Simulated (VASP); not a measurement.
Elastic constants (GPa) of a crystal from LDA (Ceperley-Alder, Perdew-Zunger), VASP's LDA PAW potentials (set 64) run with VASP:

```tsv
	xx	yy	zz	yz	xz	xy
xx	234.2	18.8	18.8	0.0	0.0	0.0
yy	18.8	234.2	18.8	0.0	0.0	0.0
zz	18.8	18.8	234.2	0.0	0.0	0.0
yz	0.0	0.0	0.0	27.4	0.0	0.0
xz	0.0	0.0	0.0	0.0	27.4	0.0
xy	0.0	0.0	0.0	0.0	0.0	27.4
```

Finite-difference elastic constants of metals are sensitive to mesh and smearing; shear constants can be off by tens of GPa.

**Question.** Work out the Voigt, Reuss and Hill moduli, Young's modulus and Poisson's ratio.

**Answer.** All eigenvalues are positive (smallest 27.4 GPa), so the crystal is stable. K_V = (C11+C22+C33+2(C12+C13+C23))/9 = (702.6 + 2×56.4)/9 = 90.6 GPa; G_V = (702.6 − 56.4 + 3×82.2)/15 = 59.5 GPa. From the compliances, K_R = 90.6 GPa and G_R = 39.0 GPa. Hill: K = 90.6 GPa, G = 49.3 GPa, E = 9KG/(3K+G) = 125.2 GPa, ν = (3K−2G)/(2(3K+G)) = 0.270. K/G = 1.84, above Pugh's 1.75; universal anisotropy A^U = 2.62.

**Question.** With a density of 7.23 g/cm³, what are the mean sound speeds?

**Answer.** v_l = √((K+4G/3)/ρ) = 4.65 km/s and v_t = √(G/ρ) = 2.61 km/s. The crystal is CeAs (space group Fm-3m), cubic.

The structure comes from a computed database's CeAs entry (Fm-3m); how it stands against other phases isn't given here. It was relaxed first, which changed the volume by -12 %. The run is not spin-polarised, so no magnetic state was tried. The electron count is odd and the run is not spin-polarised, which forces a metal.
